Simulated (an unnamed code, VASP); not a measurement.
# Cross-check of SbPt14 (Pt(110)-(1x3)-Sb surface alloy) between VASP and the unnamed code

Wanted: the spread between two codes on one cell, functional and k mesh. The cell is taken from a series of runs on this material, whose earlier steps may have relaxed, scaled, displaced or heated it; both programs get it as it stands.

Calculated with the unnamed code; plane waves, with VASP 6.6.1 beside it; LDA.

## Step 1: The structure

The cell holds 15 atoms: 14 Pt and 1 Sb. Its edges and angles: a = 11.760 Å, b = 2.772 Å, c = 22.892 Å, α = 90.0°, β = 90.0°, γ = 90.0°. Vacuum lies along c.

Structure file:

```cif
data_structure
_symmetry_space_group_name_H-M 'P 1'
_symmetry_Int_Tables_number 1
_cell_length_a 11.7600
_cell_length_b 2.7719
_cell_length_c 22.8917
_cell_angle_alpha 90.000
_cell_angle_beta 90.000
_cell_angle_gamma 90.000
_cell_volume 746.20
loop_
_atom_site_label
_atom_site_type_symbol
_atom_site_fract_x
_atom_site_fract_y
_atom_site_fract_z
_atom_site_occupancy
Pt1 Pt 0.00000 0.00000 0.37131 1
Pt2 Pt 0.33333 0.00000 0.37131 1
Pt3 Pt 0.66667 0.00000 0.37131 1
Pt4 Pt 0.16667 0.50000 0.43186 1
Pt5 Pt 0.50000 0.50000 0.43186 1
Pt6 Pt 0.83333 0.50000 0.43186 1
Pt7 Pt 0.99826 0.00000 0.49195 1
Pt8 Pt 0.33507 0.00000 0.49195 1
Pt9 Pt 0.66667 0.00000 0.49417 1
Pt10 Pt 0.16667 0.50000 0.55755 1
Pt11 Pt 0.50972 0.50000 0.56171 1
Pt12 Pt 0.82362 0.50000 0.56171 1
Pt13 Pt 0.99752 0.00000 0.60888 1
Pt14 Pt 0.33581 0.00000 0.60888 1
Sb15 Sb 0.66667 0.00000 0.62639 1
```

## Step 2: unnamed code: single point, LDA

The unnamed code runs on its default PAW (the set named soft_2) files.

A single point takes one fixed geometry, so differences don't come from the geometry; what else differs is listed under the comparison.

Contents of input.yaml:

```yaml
crystal:
  lattice:
    - [11.76, 0.0, 0.0]
    - [0.0, 2.7718585823, 0.0]
    - [0.0, 0.0, 22.8917171645]
  atoms:
    - { symbol: Pt, position: [1.7e-09, 0.0, 0.3713133418] }
    - { symbol: Pt, position: [0.3333333317, 0.0, 0.3713133418] }
    - { symbol: Pt, position: [0.6666666667, 0.0, 0.3713133418] }
    - { symbol: Pt, position: [0.1666666667, 0.5, 0.4318561696] }
    - { symbol: Pt, position: [0.5000000017, 0.5, 0.4318561696] }
    - { symbol: Pt, position: [0.8333333317, 0.5, 0.4318561696] }
    - { symbol: Pt, position: [-0.001735702, 0.0, 0.4919512235] }
    - { symbol: Pt, position: [0.3350690354, 0.0, 0.4919512235] }
    - { symbol: Pt, position: [0.6666666667, 0.0, 0.494166192] }
    - { symbol: Pt, position: [0.1666666667, 0.5, 0.5575542028] }
    - { symbol: Pt, position: [0.5097161674, 0.5, 0.5617050003] }
    - { symbol: Pt, position: [0.8236171659, 0.5, 0.5617050003] }
    - { symbol: Pt, position: [-0.0024796387, 0.0, 0.6088838456] }
    - { symbol: Pt, position: [0.335812972, 0.0, 0.6088838456] }
    - { symbol: Sb, position: [0.6666666667, 0.0, 0.6263945343] }
kpoints:
  mp_grid: { grid: [6, 22, 1] }
hamiltonian:
  xc: lda
scf:
  occupations: { method: fermi_dirac, width: 0.05 }
  convergence: { dr2_threshold: 1.0e-09 }
  n_extra_bands: 30
efield:
  axis: 3
  dipole_correction: true
  ramp_position: 0.97
  ramp_width: 0.06
output:
  band_densities: [{ e_range: [-1.0, 0] }, { e_range: [0, 1.0] }]
  write_potential: true
  write_density: true
  volumetric_format: npy
```

Command:

```bash
$ dft run input.yaml --threads 4 --pin off --max-ram 12288MiB --backend cpu --events-out ev --progress --plain --runs-dir out
```

Numbers of over 12 decimals in the logs are rounded to 6 here.

What it wrote:

```text
scf.n_extra_bands = 30 over 134 filled bands (N_el = 267.0): the run solves 164 bands
Engine: dft, aarch64-unknown-linux-gnu
Pseudopotentials: kind: paw
Pseudopotential: Pt, paw, valence charge 18, recommended cutoff 420 eV (normal), Pt.paw
Pseudopotential: Sb, paw, valence charge 15, recommended cutoff 420 eV (normal), Sb.paw
Functional definition: SPW92
  exchange = slater_x
  correlation = pw_c
Crystal: 15 atoms, lattice volume = 746.203 Å³
Basis set: ecut = 420 eV, 14631 PW (Γ)
Bands: 164, of which v1, the nominal top of the filled ones, is band 134 counted from 1 (133 counted from 0)
Symmetry: 4 space group operations
Space group: Pmm2 (ITA 25), of the structure as read, at distance tolerance 9.1e-5 Å
k-points: 48 of 132
Non-local potential: Pt, projectors of the file, l = 0: 3, l = 1: 2, l = 2: 2, l = 3: 1
Non-local potential: Sb, projectors of the file, l = 0: 2, l = 1: 2, l = 2: 2, l = 3: 2
PAW form: soft (Blöchl's): semilocal exchange-correlation on the pseudo side does not see the compensation charge
PAW frozen core: Pt, regenerated for the run's functional, and the local potential with it (the file was generated under x = pbe(κ = 0.804, μ = 0.219515), c = pbe(β = 0.066725))
PAW frozen core: Sb, regenerated for the run's functional, and the local potential with it (the file was generated under x = pbe(κ = 0.804, μ = 0.219515), c = pbe(β = 0.066725))
PAW one-centre angular grid: Pt, 590 points (default); XC on 64 Gauss nodes
PAW one-centre angular grid: Sb, 590 points (default); XC on 64 Gauss nodes
Initial density: superposition of atomic densities (neutral atoms: chi_scale 0, normalization atom), corrected by the library's trained network
Initial wavefunctions: pseudopotential atomic-orbital guess
Functional: x = slater, c = lda
SCF iter   1: F=—  HF=-177757.161132 eV  |F-HF|=—  |Δ(HF+E_count)|=         —  Δρ=1.04e-2  dr2=6.28e0  ethr=1.77e-3  p=0.064 e·Å  D=1.54e-2 V/Å  ΔV_dip=-0.35 eV  dr2_dipole=1.68e0  V_vac-E_F(+/−)=4.92/5.27 eV  ⟨swp⟩=7.8  Hψ=33593  notcnv=0  defer=476
efield: sawtooth ramp at fractional position 0.9700 (set: `efield.ramp_position`, or a place that a band, a saddle search or an elastic batch's reference lends), width 0.0600; the density the first Hamiltonian is built on has a dipole p = 0.064 e·Å; the dipole correction subtracts the counter field D = 1.54e-2 V/Å, which shifts the + side's vacuum level by -0.35 eV against the − side's; the planar-averaged density in the ramp window peaks in size at 5.6e-6 e/Å³
preconditioner: auto → LDOS  [metal: Δε(μ)=0.003 eV  Ē_g=7.373 eV  σ=0.050 eV  W_gap=0.01  n_scr=126 (ndim 8)  ℏωp=16.4 eV  f_vac=0.618  D(μ)=26.51/eV (n_scr^D=196)  β→1.0]
SCF iter   2: F=—  HF=-177757.029101 eV  |F-HF|=—  |Δ(HF+E_count)|=   1.32e-1  Δρ=5.55e-3  dr2=2.80e-1  ethr=1.77e-3  p=0.095 e·Å  D=2.30e-2 V/Å  ΔV_dip=-0.53 eV  dr2_dipole=1.14e-2  V_vac-E_F(+/−)=5.05/5.58 eV  ⟨swp⟩=1.9  Hψ=9373  notcnv=0  defer=776
SCF iter   3: F=—  HF=-177757.006810 eV  |F-HF|=—  |Δ(HF+E_count)|=   2.23e-2  Δρ=2.95e-3  dr2=2.85e-1  ethr=1.05e-4  p=0.101 e·Å  D=2.46e-2 V/Å  ΔV_dip=-0.56 eV  dr2_dipole=5.04e-2  V_vac-E_F(+/−)=4.98/5.54 eV  ⟨swp⟩=2.0  Hψ=11835  notcnv=0  defer=827
SCF iter   4: F=—  HF=-177756.990669 eV  |F-HF|=—  |Δ(HF+E_count)|=   1.61e-2  Δρ=1.17e-3  dr2=1.79e-2  ethr=1.05e-4  p=0.108 e·Å  D=2.61e-2 V/Å  ΔV_dip=-0.60 eV  dr2_dipole=2.40e-4  V_vac-E_F(+/−)=5.02/5.62 eV  ⟨swp⟩=2.0  Hψ=8973  notcnv=0  defer=827
SCF iter   5: F=—  HF=-177756.989494 eV  |F-HF|=—  |Δ(HF+E_count)|=   1.17e-3  Δρ=5.42e-4  dr2=5.69e-3  ethr=6.69e-6  p=0.110 e·Å  D=2.67e-2 V/Å  ΔV_dip=-0.61 eV  dr2_dipole=3.38e-6  V_vac-E_F(+/−)=5.02/5.63 eV  ⟨swp⟩=2.0  Hψ=10390  notcnv=0  defer=827
SCF iter   6: F=—  HF=-177756.989279 eV  |F-HF|=—  |Δ(HF+E_count)|=   2.15e-4  Δρ=2.78e-4  dr2=1.63e-3  ethr=2.13e-6  p=0.112 e·Å  D=2.72e-2 V/Å  ΔV_dip=-0.62 eV  dr2_dipole=2.30e-6  V_vac-E_F(+/−)=5.02/5.64 eV  ⟨swp⟩=1.9  Hψ=9248  notcnv=0  defer=827
SCF iter   7: F=—  HF=-177756.989198 eV  |F-HF|=—  |Δ(HF+E_count)|=   8.10e-5  Δρ=1.38e-4  dr2=3.22e-4  ethr=6.10e-7  p=0.113 e·Å  D=2.74e-2 V/Å  ΔV_dip=-0.63 eV  dr2_dipole=8.39e-6  V_vac-E_F(+/−)=5.02/5.65 eV  ⟨swp⟩=1.9  Hψ=9161  notcnv=0  defer=827
SCF iter   8: F=—  HF=-177756.989213 eV  |F-HF|=—  |Δ(HF+E_count)|=   1.43e-5  Δρ=5.44e-5  dr2=7.97e-5  ethr=1.21e-7  p=0.113 e·Å  D=2.74e-2 V/Å  ΔV_dip=-0.63 eV  dr2_dipole=6.16e-6  V_vac-E_F(+/−)=5.02/5.65 eV  ⟨swp⟩=2.0  Hψ=10587  notcnv=0  defer=827
SCF iter   9: F=—  HF=-177756.989220 eV  |F-HF|=—  |Δ(HF+E_count)|=   7.30e-6  Δρ=3.28e-5  dr2=2.03e-5  ethr=2.98e-8  p=0.113 e·Å  D=2.73e-2 V/Å  ΔV_dip=-0.63 eV  dr2_dipole=9.09e-7  V_vac-E_F(+/−)=5.02/5.65 eV  ⟨swp⟩=2.0  Hψ=10249  notcnv=0  defer=827
[...]
SCF converged after 15 iterations
Free energy (F): -177756.988683 eV
Harris-Foulkes:  -177756.988683 eV  (|F-HF|=3.78e-10)
Internal energy: -177756.762507 eV  (E = F + TS)
E sigma→0 (E₀):  -177756.875595 eV
Entropy (-TS):   -0.226175 eV (-15.078 meV/atom)
Fermi energy:    3.226651 eV
Dipole field:    D = 0.027254 V/Å  (p = 0.112390 e·Å, saw-weighted, corrected)
Work function:   Φ+ = 5.0236 eV   Φ− = 5.6475 eV
Levels:          The Fermi level and band energies are counted from a zero that moves with the ramp; work functions are not
--- Per-component energies (eV) ---
  E_band       = -7054.056986
  E_kinetic    = 9127.979094
  E_local      = -388526.745673  (includes V_loc(G=0)·N_el)
  E_nonlocal   = 3271.076727
  E_hartree    = 189007.688676
  E_xc         = -3767.565638
  E_vxc        = -4315.109730  (∫ρ·V_xc dr)
  E_paw        = -132916.248439  (= ΣΔE_a)
  E_vpaw       = -4627.854414  (= ΣTr[D̂ρ^β])
  E_aug_tail   = 0.002443  (compensation charges beyond the density's cutoff)
  E_efield     = 0.001532  (sawtooth field / dipole correction)
  E_vefield    = 1.219984  (∫n·V_field dr)
  E_ewald      = 146039.995777
  E_core_change = 7.052996  (= ΣΔE_core)
  E_smearing   = -0.226175  (= −TS)
  E_closure    = 0.000000  (closes the sum)
  Σ components = -177756.988683   (vs F -177756.988683, Δ=0.00e0)
--- Band table (eV; the first three rows and the last of 48) ---
  k-point 0: bands = [... 130 lower, 2.9563, 2.9947, 3.0682, 3.1448, 3.1728, 3.1908, 3.2274, 3.2427, ... 26 higher]
  k-point 1: bands = [... 130 lower, 2.8317, 2.9359, 3.0667, 3.0942, 3.1734, 3.2125, 3.2410, 3.3536, ... 26 higher]
  k-point 2: bands = [... 130 lower, 2.7551, 2.9894, 2.9966, 3.0795, 3.1187, 3.1204, 3.2321, 3.2463, ... 26 higher]
  k-point 47: bands = [... 130 lower, 3.4183, 3.5252, 3.5295, 4.0108, 4.5438, 4.7428, 5.2442, 5.2977, ... 26 higher]
--- Band densities, each state counted as filled ---
  window                                       electrons  max residual (eV)  cut levels
  e_range: [-1, 0]                             24.318182             3.9e-6           0
  e_range: [0, 1]                              11.621212             4.9e-4           0
```

Wall time 4.3 min (4 threads of Arm Neoverse V2, shared host); peak memory 6.3 GiB.

[end of part 1 of 2]

[Lines on the potential files, build, host, timing and source positions are cut from VASP's logs without a mark.]

[Logs are printed without paths, hosts, clocks, repeated set-up lines and the standing remarks that a program may print on its own settings, such as how far it seeks lower states.]

[Hosts, paths, dates, database ids (printed as entryN), source tags and the programs' standing remarks are cut or masked in the printed files.]

[VASP runs that did not converge can be left out without a line of their own.]
